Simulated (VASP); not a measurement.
Here is a VASP 6.6.1 calculation.

INCAR

```
PREC = Accurate ; ENCUT = 520
EDIFF = 1E-7 ; ISMEAR = 0
SIGMA = 0.01 ; LREAL = F
LASPH = T ; NELM = 80
ALGO = Normal ; ISIF = 2
LWAVE = F ; LCHARG = T
GGA = PE ; LELF = T
LVHAR = T ; LVACPOTAV = T
NBANDS = 20
```

File KPOINTS:

```
Automatic mesh
0
Gamma
  1 1 1
```

The input POSCAR:

```
CdCl2
1.0
   13.0000000000      0.0000000000      0.0000000000
    0.0000000000     12.0000000000      0.0000000000
    0.0000000000      0.0000000000     11.0000000000
Cl Cd
2 1
Direct
    0.6188038500      0.6143125000      0.5919909100
    0.3831961500      0.3891875000      0.4141909100
    0.5009807700      0.5017791700      0.5030818200
```

Potentials or basis: VASP PAW PBE potentials, release 64 (Cl, Cd).

Run with:

```bash
$ cat potpaw_PBE.64/Cl/POTCAR potpaw_PBE.64/Cd/POTCAR > POTCAR
$ mpirun -np 1 vasp_gam > vasp.out
```

(1) What does it give for the gap between the frontier levels?

(2) What does it give for the largest force?

## Answers

(1) 4.49 eV.

(2) 0.242 eV/Å.

The PBE single point behind this (3 atoms in its input) took 94 s on one MPI rank of Intel Xeon 6975P-C (Granite Rapids). The host was shared with other jobs.
